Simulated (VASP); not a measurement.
A cell of Mg₂Sn (antifluorite) near equilibrium:

```yaml
crystal:
  lattice:
    - [0.00000, 3.40538, 3.40538]
    - [3.40538, 0.00000, 3.40538]
    - [3.40538, 3.40538, 0.00000]
  atoms:
    - { symbol: Mg, position: [0.25000, 0.25000, 0.25000] }
    - { symbol: Mg, position: [0.75000, 0.75000, 0.75000] }
    - { symbol: Sn, position: [0.00000, 0.00000, 0.00000] }
```

These are PBE GGA, VASP's PBE PAW potentials (set 64) (plane waves; VASP 6.6.1) values and carry that method's errors.

| run | ΔE (meV/atom) | σxx | σyy | σzz | largest shear component, with its sign (GPa) |
|---|---|---|---|---|---|
| as it is | 0.0 | 0.00 | 0.00 | 0.00 | 0.00 |
| after one change | 23.3 | -1.83 | -3.16 | -3.16 | 0.00 |
Stress is in GPa, positive when the cell is compressed.

Q: Name the change that produced these shifts.
(A) biaxial strain of +4.0 % in the yz plane
(B) isotropic strain of -4.0 %
(C) isotropic strain of -2.0 %

A: A, biaxial strain of +4.0 % in the yz plane

The compound is Mg2Sn in the antifluorite structure.
